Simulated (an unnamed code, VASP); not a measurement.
# Te2Pd: VASP beside the unnamed code, part 2 of 2

Aim: how closely do two programs agree when they are given the same cell, functional and k mesh? The cell is taken from a series of runs on this material, whose earlier steps may have relaxed, scaled, displaced or heated it; both programs get it as it stands.

VASP 6.6.1 and the unnamed code.

So far: The structure; the unnamed code: zone-centre phonons, PBEsol.

## (3) VASP: zone-centre phonons, PBEsol

Level of this step: PBEsol; plane waves and PAW (Pd, Te) (VASP).

The same cell, functional, mesh and smearing now go to VASP, with its own data sets.

Lines of VASP's logs that name or quote its potential files are left out.

Input file INCAR:

```
SYSTEM = Te2Pd
PREC = Accurate
ENCUT = 500
EDIFF = 1E-08
NELM = 120
ISMEAR = 0
SIGMA = 0.02
LREAL = .FALSE.
ALGO = Normal
GGA = PS
NBANDS = 17
LASPH = .TRUE.
LORBIT = 11
LWAVE = .FALSE.
LCHARG = .FALSE.
ISIF = 2
IBRION = 8
GGA_COMPAT = .FALSE.
EFERMI = MIDGAP
NELMDL = -8
KPAR = 2
```

Input file POSCAR:

```
Te2Pd
1.0
    4.1229386922      0.0000000000      0.0000000000
   -2.0614693461      3.4332400439      0.0000000000
    0.0000000000      0.0000000000     30.4240000000
Pd Te
1 2
Direct
    0.0000000000      0.0000000000      0.3286878780
    0.3374730527      0.6749461054      0.3721278039
    0.6625269473      0.3250538946      0.2852479521
```

Input file KPOINTS:

```
Automatic mesh
0
Gamma
12 12 1
0 0 0
```

PAW data sets: Pd and Te (PBE family, release 64).

Started as:

```sh
> mpirun -np 2 vasp_std
```

Numbers of over 12 decimals in the logs are rounded to 6 here.

Output:

```text
[banner, memory and clock lines left out]
running    2 mpi-ranks, on    1 nodes
 distrk:  each k-point on    1 cores,    2 groups
 distr:  one band on    1 cores,    1 groups

 POSCAR found type information on POSCAR PdTe
 POSCAR found :  2 types and       3 ions
|                                                                             |
|               ----> ADVICE to this user running VASP <----                  |
|                                                                             |
|     You enforced a specific xc type in the INCAR file but a different       |
|     [... a line on the potential file left out ...]
|     I HOPE YOU KNOW WHAT YOU ARE DOING!                                     |
|                                                                             |

 LDA part: xc-table for (Slater+PW92), standard interpolation
 POSCAR, INCAR and KPOINTS ok, starting setup
 FFT: planning ... GRIDC
 FFT: planning ... GRID_SOFT
 FFT: planning ... GRID
 WAVECAR not read
 entering main loop
       N       E                     dE             d eps       ncg     rms          rms(c)
DAV:   1     0.157310407545E+03    0.15731E+03   -0.62176E+03  1462   0.848E+02
DAV:   2     0.124181827100E+01   -0.15607E+03   -0.14880E+03  2326   0.152E+02
DAV:   3    -0.137714241599E+02   -0.15013E+02   -0.14927E+02  1725   0.587E+01
DAV:   4    -0.140834904401E+02   -0.31207E+00   -0.31188E+00  2340   0.981E+00
DAV:   5    -0.140867559457E+02   -0.32655E-02   -0.32655E-02  2321   0.986E-01
DAV:   6    -0.140868242856E+02   -0.68340E-04   -0.68340E-04  2362   0.953E-02
DAV:   7    -0.140868263452E+02   -0.20595E-05   -0.20595E-05  2322   0.155E-02
DAV:   8    -0.140868264117E+02   -0.66515E-07   -0.66498E-07  2356   0.204E-03    0.106E+01
DAV:   9    -0.138575204243E+02    0.22931E+00   -0.32676E+00  1484   0.178E+01    0.700E+00
DAV:  10    -0.137191453883E+02    0.13838E+00   -0.16512E+00  1712   0.141E+01    0.333E+00
DAV:  11    -0.136196699112E+02    0.99475E-01   -0.24708E-01  1953   0.529E+00    0.725E-01
DAV:  12    -0.136160275260E+02    0.36424E-02   -0.34122E-02  2022   0.144E+00    0.264E-01
DAV:  13    -0.136160385726E+02   -0.11047E-04   -0.19312E-03  1948   0.306E-01    0.166E-01
DAV:  14    -0.136160278575E+02    0.10715E-04   -0.31362E-04  1931   0.128E-01    0.100E-01
[...]
DAV:  25    -0.136163053904E+02   -0.10469E-05   -0.13591E-08  1564   0.831E-04    0.445E-04
DAV:  26    -0.136163058184E+02   -0.42802E-06   -0.40167E-09  1584   0.308E-04    0.343E-04
DAV:  27    -0.136163063244E+02   -0.50597E-06   -0.88395E-09  1472   0.653E-04    0.109E-04
DAV:  28    -0.136163064268E+02   -0.10242E-06   -0.14146E-10  1622   0.145E-04    0.265E-04
DAV:  29    -0.136163065478E+02   -0.12101E-06   -0.45487E-10  1303   0.111E-04    0.110E-04
DAV:  30    -0.136163065750E+02   -0.27130E-07    0.52852E-10  1488   0.395E-05    0.248E-05
DAV:  31    -0.136163065864E+02   -0.11418E-07    0.53689E-10  1254   0.572E-05    0.122E-05
DAV:  32    -0.136163065902E+02   -0.38215E-08    0.59844E-10  1426   0.150E-05
   1 F= -.13616307E+02 E0= -.13616307E+02  d E =-.189629E-16
 Linear response reoptimize wavefunctions to high precision
DAV:   1    -0.136163065905E+02   -0.24920E-09    0.61139E-10  1473   0.540E-06
DAV:   2    -0.136163065904E+02    0.43656E-10    0.62004E-10  1372   0.211E-06
 Linear response DOF=           6
 Linear response progress:
  Degree of freedom:   1/  6
       N       E                     dE             d eps       ncg     rms          rms(c)
RMM:   1    -0.257024481637E+00   -0.25702E+00   -0.25371E-01  2651   0.341E+00
RMM:   2    -0.253939988170E+00    0.30845E-02   -0.64689E-03  2242   0.506E-01    0.178E-01
RMM:   3    -0.254039069939E+00   -0.99082E-04   -0.24870E-04  2197   0.109E-01    0.109E-01
RMM:   4    -0.254596499176E+00   -0.55743E-03   -0.48647E-04  2289   0.126E-01    0.193E-02
RMM:   5    -0.254507885171E+00    0.88614E-04   -0.18087E-05  2293   0.286E-02    0.995E-03
RMM:   6    -0.254455629076E+00    0.52256E-04   -0.10538E-05  2363   0.178E-02    0.184E-03
RMM:   7    -0.254457701052E+00   -0.20720E-05   -0.92849E-07  2507   0.581E-03    0.144E-03
RMM:   8    -0.254452113215E+00    0.55878E-05   -0.42701E-08  2544   0.132E-03    0.969E-04
RMM:   9    -0.254440932766E+00    0.11180E-04   -0.74383E-08  2516   0.157E-03    0.228E-04
RMM:  10    -0.254442081415E+00   -0.11486E-05   -0.43604E-09  2555   0.426E-04    0.734E-05
RMM:  11    -0.254442844408E+00   -0.76299E-06   -0.38493E-09  2620   0.147E-04    0.127E-05
RMM:  12    -0.254442903506E+00   -0.59098E-07   -0.10591E-08  2639   0.403E-05    0.588E-06
RMM:  13    -0.254442918781E+00   -0.15276E-07   -0.12266E-09  2678   0.121E-05    0.481E-06
RMM:  14    -0.254442878522E+00    0.40259E-07   -0.31250E-09  2625   0.105E-05    0.711E-07
RMM:  15    -0.254442873326E+00    0.51956E-08   -0.32780E-09  2540   0.613E-06    0.511E-07
 first order change of Fermi-energy   0.80580E-03
 force on displaced ion       1 direction 1 :  -9.523   0.000   0.000
 Linear response progress:
  Degree of freedom:   2/  6
       N       E                     dE             d eps       ncg     rms          rms(c)
RMM:   1    -0.256968377873E+00   -0.25697E+00   -0.25567E-01  2670   0.342E+00
RMM:   2    -0.253863963156E+00    0.31044E-02   -0.66198E-03  2250   0.514E-01    0.178E-01
[...]
RMM:   9    -0.254385352540E+00    0.11177E-04   -0.66011E-08  2547   0.155E-03    0.129E-04
RMM:  10    -0.254384029150E+00    0.13234E-05   -0.27911E-10  2619   0.429E-04    0.151E-04
RMM:  11    -0.254384960306E+00   -0.93116E-06    0.14923E-08  2616   0.189E-04    0.422E-05
RMM:  12    -0.254385451193E+00   -0.49089E-06   -0.32944E-09  2654   0.801E-05    0.805E-06
RMM:  13    -0.254385482321E+00   -0.31128E-07    0.43949E-09  2663   0.243E-05    0.613E-06
RMM:  14    -0.254385492099E+00   -0.97778E-08   -0.36148E-11  2665   0.141E-05    0.504E-06
 first order change of Fermi-energy   0.37808E-02
 force on displaced ion       1 direction 2 :  -0.000 -10.066  -0.506
 Linear response progress:
  Degree of freedom:   3/  6
       N       E                     dE             d eps       ncg     rms          rms(c)
RMM:   1    -0.277980304008E+00   -0.27798E+00   -0.25610E-01  2748   0.342E+00
RMM:   2    -0.274993126880E+00    0.29872E-02   -0.68231E-03  2274   0.540E-01    0.182E-01
RMM:   3    -0.274997540260E+00   -0.44134E-05   -0.34584E-04  2327   0.134E-01    0.107E-01
RMM:   4    -0.275472148968E+00   -0.47461E-03   -0.70524E-04  2489   0.151E-01    0.270E-02
RMM:   5    -0.275437099640E+00    0.35049E-04   -0.34275E-05  2512   0.312E-02    0.156E-02
RMM:   6    -0.275377643651E+00    0.59456E-04   -0.14115E-05  2459   0.208E-02    0.522E-03
RMM:   7    -0.275360852589E+00    0.16791E-04   -0.89918E-07  2510   0.607E-03    0.148E-03
RMM:   8    -0.275341927845E+00    0.18925E-04   -0.17096E-07  2603   0.208E-03    0.468E-04
RMM:   9    -0.275342311341E+00   -0.38350E-06   -0.72328E-09  2641   0.479E-04    0.368E-04
RMM:  10    -0.275342699997E+00   -0.38866E-06   -0.37487E-10  2639   0.165E-04    0.267E-04
RMM:  11    -0.275343521368E+00   -0.82137E-06   -0.44748E-09  2620   0.284E-04    0.675E-05
RMM:  12    -0.275343516120E+00    0.52481E-08    0.30994E-09  2664   0.116E-04    0.138E-05
 first order change of Fermi-energy  -0.10119E-02
 force on displaced ion       1 direction 3 :  -0.000  -0.506 -10.707
 Linear response progress:
  Degree of freedom:   4/  6
       N       E                     dE             d eps       ncg     rms          rms(c)
RMM:   1    -0.431614669768E-01   -0.43161E-01    0.37074E-02  6079   0.105E+00
RMM:   2    -0.426824981953E-01    0.47897E-03   -0.20404E-03  4184   0.239E-01    0.731E-02
RMM:   3    -0.426444598402E-01    0.38038E-04   -0.10240E-04  4140   0.599E-02    0.480E-02
RMM:   4    -0.426040456501E-01    0.40414E-04   -0.16440E-05  4341   0.248E-02    0.139E-02
RMM:   5    -0.425961924403E-01    0.78532E-05   -0.10720E-06  4450   0.741E-03    0.383E-03
RMM:   6    -0.425921939711E-01    0.39985E-05   -0.17240E-07  4510   0.264E-03    0.107E-03
RMM:   7    -0.425918910911E-01    0.30288E-06    0.25593E-08  4547   0.101E-03    0.647E-04
RMM:   8    -0.425917105392E-01    0.18055E-06    0.64422E-09  4526   0.352E-04    0.236E-04
RMM:   9    -0.425916590835E-01    0.51456E-07    0.85852E-09  4549   0.174E-04    0.364E-05
RMM:  10    -0.425916527016E-01    0.63819E-08    0.21338E-09  4609   0.540E-05    0.181E-05
 first order change of Fermi-energy  -0.40917E-03
 force on displaced ion       2 direction 1 :  -5.574  -0.000   0.000
 Linear response progress:
  Degree of freedom:   5/  6
       N       E                     dE             d eps       ncg     rms          rms(c)
RMM:   1    -0.426086124226E-01   -0.42609E-01    0.34683E-02  3558   0.105E+00
RMM:   2    -0.420688422910E-01    0.53977E-03   -0.20529E-03  2407   0.241E-01    0.727E-02
RMM:   3    -0.420312097783E-01    0.37633E-04   -0.10475E-04  2394   0.604E-02    0.475E-02
RMM:   4    -0.419900613409E-01    0.41148E-04   -0.18300E-05  2523   0.265E-02    0.153E-02
RMM:   5    -0.419822761117E-01    0.77852E-05   -0.89270E-06  2562   0.180E-02    0.745E-03
RMM:   6    -0.419795876313E-01    0.26885E-05   -0.19621E-06  2608   0.965E-03    0.286E-03
RMM:   7    -0.419769804414E-01    0.26072E-05   -0.90932E-08  2599   0.191E-03    0.633E-04
RMM:   8    -0.419767585017E-01    0.22194E-06   -0.81835E-09  2664   0.465E-04    0.390E-04
RMM:   9    -0.419765794736E-01    0.17903E-06   -0.13264E-08  2645   0.207E-04    0.175E-04
RMM:  10    -0.419764628079E-01    0.11667E-06   -0.17087E-08  2644   0.118E-04    0.276E-05
RMM:  11    -0.419764627572E-01    0.50710E-10   -0.27725E-08  2668   0.376E-05    0.113E-05
 first order change of Fermi-energy   0.23692E+00
 force on displaced ion       2 direction 2 :  -0.000  -5.966  -0.178
 Linear response progress:
  Degree of freedom:   6/  6
       N       E                     dE             d eps       ncg     rms          rms(c)
RMM:   1    -0.740121360440E-01   -0.74012E-01    0.33875E-02  3392   0.101E+00
RMM:   2    -0.733134442655E-01    0.69869E-03   -0.16306E-03  2399   0.225E-01    0.138E-01
RMM:   3    -0.732002995877E-01    0.11314E-03   -0.11522E-04  2482   0.619E-02    0.911E-02
RMM:   4    -0.731237092525E-01    0.76590E-04   -0.70809E-05  2615   0.451E-02    0.265E-02
RMM:   5    -0.731006562089E-01    0.23053E-04   -0.36400E-05  2586   0.370E-02    0.135E-02
RMM:   6    -0.731121435791E-01   -0.11487E-04   -0.64299E-06  2619   0.163E-02    0.738E-03
RMM:   7    -0.731181209679E-01   -0.59774E-05   -0.56862E-07  2625   0.367E-03    0.138E-03
RMM:   8    -0.731182474932E-01   -0.12653E-06   -0.84304E-08  2630   0.132E-03    0.868E-04
RMM:   9    -0.731184266084E-01   -0.17912E-06   -0.51359E-08  2634   0.110E-03    0.590E-04
RMM:  10    -0.731199663969E-01   -0.15398E-05   -0.19993E-08  2610   0.404E-04    0.303E-04
RMM:  11    -0.731219089721E-01   -0.19426E-05   -0.31769E-08  2581   0.309E-04    0.139E-04
RMM:  12    -0.731240656087E-01   -0.21566E-05   -0.72650E-08  2676   0.381E-04    0.175E-04
RMM:  13    -0.731243576594E-01   -0.29205E-06   -0.19616E-07  2721   0.184E-04    0.634E-05
RMM:  14    -0.731246897716E-01   -0.33211E-06   -0.24848E-07  2732   0.844E-05    0.287E-05
RMM:  15    -0.731247247822E-01   -0.35011E-07   -0.84871E-08  2793   0.963E-05    0.263E-05
RMM:  16    -0.731247313338E-01   -0.65517E-08   -0.11375E-07  2743   0.288E-05    0.226E-05
RMM:  17    -0.731247599964E-01   -0.28663E-07    0.54331E-09  2789   0.325E-05    0.402E-06
RMM:  18    -0.731247722566E-01   -0.12260E-07   -0.41870E-08  2640   0.169E-05    0.713E-06
RMM:  19    -0.731247789463E-01   -0.66897E-08   -0.25039E-08  2482   0.111E-05    0.268E-06
 first order change of Fermi-energy   0.71695E-01
 force on displaced ion       2 direction 3 :  -0.000  -0.178  -7.219
 Linear response finished
```

Parts of OUTCAR (step 3):

```text
ion  position               nearest neighbor table
   1  0.000  0.000  0.329-   3 2.67   2 2.67   3 2.69   3 2.69   2 2.69   2 2.69
   2  0.337  0.675  0.372-   1 2.67   1 2.69   1 2.69   3 3.46   3 3.56   3 3.56
   3  0.663  0.325  0.285-   1 2.67   1 2.69   1 2.69   2 3.46   2 3.56   2 3.56

  LATTYP: Found a base centered orthorhombic cell.
 ALAT       =     4.1229386922
 B/A-ratio  =     1.6654334688
 C/A-ratio  =     7.3792026201

 Subroutine GETGRP returns: Found  4 space group operations
 (whereof  2 operations were pure point group operations)

The static configuration has the point symmetry C_1h.
 The point group associated with its full space group is C_2h.

 Found     43 irreducible k-points:

   k-points           NKPTS =     43   k-points in BZ     NKDIM =     43   number of bands    NBANDS=     17

   dimension x,y,z NGX =    30 NGY =   30 NGZ =  224
   dimension x,y,z NGXF=    60 NGYF=   60 NGZF=  448

   ENCUT  =  500.0 eV  36.75 Ry    6.06 a.u.   7.52  7.30 55.47*2*pi/ulx,y,z

   NELECT =      22.0000    total number of electrons

 k-points in reciprocal lattice and weights: Automatic mesh
   0.00000000  0.00000000  0.00000000       0.007
   0.08333333  0.00000000  0.00000000       0.028
   0.16666667  0.00000000  0.00000000       0.028
   0.25000000  0.00000000  0.00000000       0.028
   0.33333333  0.00000000  0.00000000       0.028
   0.41666667  0.00000000  0.00000000       0.028
   0.50000000  0.00000000  0.00000000       0.014
   0.00000000  0.08333333  0.00000000       0.014
   0.08333333  0.08333333  0.00000000       0.028
[...]
0.16666667  0.41666667  0.00000000       0.014
   0.00000000  0.50000000  0.00000000       0.007

 average (electrostatic) potential at core
       1 -83.8960       2 -96.9944       3 -96.9944

  Total       -1.7714684     -0.5273003     -0.0088436      0.0000000     -0.0012076      0.0000000
  in kB       -6.5904738     -1.9617391     -0.0329012      0.0000000     -0.0044927      0.0000000
  external PRESSURE =      -2.8617047 kB  Pullay stress =       0.0000000 kB

  energy-cutoff  :      500.00
  volume of cell :      430.65
      direct lattice vectors                 reciprocal lattice vectors
     4.122938692  0.000000000  0.000000000     0.242545445  0.145635025  0.000000000
    -2.061469346  3.433240044  0.000000000     0.000000000  0.291270050  0.000000000
     0.000000000  0.000000000 30.424000000     0.000000000  0.000000000  0.032868788

 POSITION                                       TOTAL-FORCE (eV/Angst)
 -----------------------------------------------------------------------------------
      0.00000      0.00000     10.00000         0.000000      0.000000      0.000000
      0.00000      2.31725     11.32162         0.000000     -0.000254     -0.000775
      2.06147      1.11599      8.67838         0.000000      0.000254      0.000775
 -----------------------------------------------------------------------------------
    total drift:                                0.000000      0.000003     -0.000075

 Eigenvectors and eigenvalues of the dynamical matrix
 ----------------------------------------------------

   1 f  =    5.979897 THz    37.572801 2PiTHz  199.467892 cm-1    24.730856 meV
             X         Y         Z           dx          dy          dz
      0.000000  0.000000 10.000000     0.000000   -0.405291   -0.735722
      0.000000  2.317252 11.321616    -0.000000    0.185175    0.336061
      2.061469  1.115988  8.678384    -0.000000    0.185175    0.336061

   2 f  =    5.645072 THz    35.469032 2PiTHz  188.299324 cm-1    23.346130 meV
             X         Y         Z           dx          dy          dz
      0.000000  0.000000 10.000000     0.000000   -0.735617    0.405286
      0.000000  2.317252 11.321616    -0.000000    0.336175   -0.185180
      2.061469  1.115988  8.678384    -0.000000    0.336175   -0.185180

   3 f  =    5.567370 THz    34.980815 2PiTHz  185.707461 cm-1    23.024780 meV
             X         Y         Z           dx          dy          dz
      0.000000  0.000000 10.000000     0.839989    0.000000   -0.000000
      0.000000  2.317252 11.321616    -0.383678   -0.000000    0.000000
      2.061469  1.115988  8.678384    -0.383678   -0.000000    0.000000

   4 f  =    4.171405 THz    26.209713 2PiTHz  139.143107 cm-1    17.251539 meV
             X         Y         Z           dx          dy          dz
      0.000000  0.000000 10.000000    -0.000000   -0.000000    0.000000
      0.000000  2.317252 11.321616     0.000000   -0.033275   -0.706323
      2.061469  1.115988  8.678384    -0.000000    0.033275    0.706323

   5 f  =    3.631853 THz    22.819605 2PiTHz  121.145572 cm-1    15.020130 meV
             X         Y         Z           dx          dy          dz
      0.000000  0.000000 10.000000    -0.000000    0.000000    0.000000
      0.000000  2.317252 11.321616     0.000000    0.706323   -0.033275
      2.061469  1.115988  8.678384    -0.000000   -0.706323    0.033275

   6 f  =    3.496835 THz    21.971264 2PiTHz  116.641871 cm-1    14.461742 meV
             X         Y         Z           dx          dy          dz
      0.000000  0.000000 10.000000     0.000000   -0.000000    0.000000
      0.000000  2.317252 11.321616    -0.707107    0.000000   -0.000000
      2.061469  1.115988  8.678384     0.707107   -0.000000    0.000000

   7 f/i=    0.000799 THz     0.005023 2PiTHz    0.026668 cm-1     0.003306 meV
             X         Y         Z           dx          dy          dz
      0.000000  0.000000 10.000000     0.542603   -0.000000   -0.000000
      0.000000  2.317252 11.321616     0.593962   -0.000000   -0.000000
      2.061469  1.115988  8.678384     0.593962   -0.000000   -0.000000

   8 f/i=    0.001028 THz     0.006457 2PiTHz    0.034277 cm-1     0.004250 meV
             X         Y         Z           dx          dy          dz
      0.000000  0.000000 10.000000     0.000000    0.142652    0.523540
      0.000000  2.317252 11.321616     0.000000    0.156155    0.573056
      2.061469  1.115988  8.678384     0.000000    0.156155    0.573056

   9 f/i=    0.002070 THz     0.013004 2PiTHz    0.069034 cm-1     0.008559 meV
             X         Y         Z           dx          dy          dz
      0.000000  0.000000 10.000000     0.000000    0.523696   -0.142697
      0.000000  2.317252 11.321616     0.000000    0.572985   -0.156135
      2.061469  1.115988  8.678384     0.000000    0.572985   -0.156135

 ELASTIC MODULI CONTR FROM IONIC RELAXATION (kBar)
 Direction    XX          YY          ZZ          XY          YZ          ZX
 --------------------------------------------------------------------------------
 XX        -106.0292    -58.5257    -99.7020     -0.0000     44.0178      0.0000
 YY         -58.5257   -118.4790   -100.9915      0.0000    -55.9472     -0.0000
 ZZ         -99.7020   -100.9915   -118.2628      0.0000     -1.4045     -0.0000
 XY          -0.0000      0.0000      0.0000    -30.4042      0.0000     46.9512
 YZ          44.0178    -55.9472     -1.4045      0.0000    -92.9957     -0.0000
 ZX           0.0000     -0.0000     -0.0000     46.9512     -0.0000    -72.5037
 --------------------------------------------------------------------------------
```

## (4) Differences

Known differences besides the potentials themselves: the unnamed code cuts the interaction across the vacuum, VASP repeats the sheet without a dipole correction; the data sets hold 50 valence electrons in the unnamed code (on its PAW soft_1 files) and 22 in VASP; the cutoff is 420 eV in the unnamed code and 500 eV in VASP; the unnamed code makes its cores anew for this functional, VASP keeps those of its PBE data sets. Total energies have different zeros and are not compared.

The two programs side by side:

```
             quantity  unnamed  VASP  difference
optical mode 1 (cm⁻¹)   116.7  116.6     +0.08 %
optical mode 2 (cm⁻¹)   121.3  121.1     +0.17 %
optical mode 3 (cm⁻¹)   138.9  139.1     -0.17 %
optical mode 4 (cm⁻¹)   185.9  185.7     +0.11 %
optical mode 5 (cm⁻¹)   188.6  188.3     +0.15 %
optical mode 6 (cm⁻¹)   199.6  199.5     +0.07 %
```

Modes are paired by rising frequency, not by their patterns, so a pair may set unlike modes beside each other; they are those without the splitting of longitudinal modes. Where the cell holds vacuum, a pressure given here is an average over it and none of the material.

## (5) What came out

```json
{"r.m.s. difference of the optical zone-centre modes, each program's sorted by frequency (zone-centre phonons, PBEsol)": "0.21 cm⁻¹"}
```

The r.m.s. difference of the optical zone-centre modes, each program's sorted by frequency is 0.21 cm⁻¹ (zone-centre phonons, PBEsol). The data sets hold unlike numbers of valence electrons (50 in the unnamed code and 22 in VASP), so part of the differences may come from the potentials. Such differences can come from data sets, numerical settings and the points named under the comparisons, not from the functional's error against experiment.

[Lines on the potential files, build, host, timing and source positions are cut from VASP's logs without a mark.]

[Logs are printed without paths, hosts, clocks, repeated set-up lines and the standing remarks that a program may print on its own settings, such as how far it seeks lower states.]

[Hosts, paths, dates, database ids (printed as entryN), source tags and the programs' standing remarks are cut or masked in the printed files.]

[VASP runs that did not converge can be left out without a line of their own.]
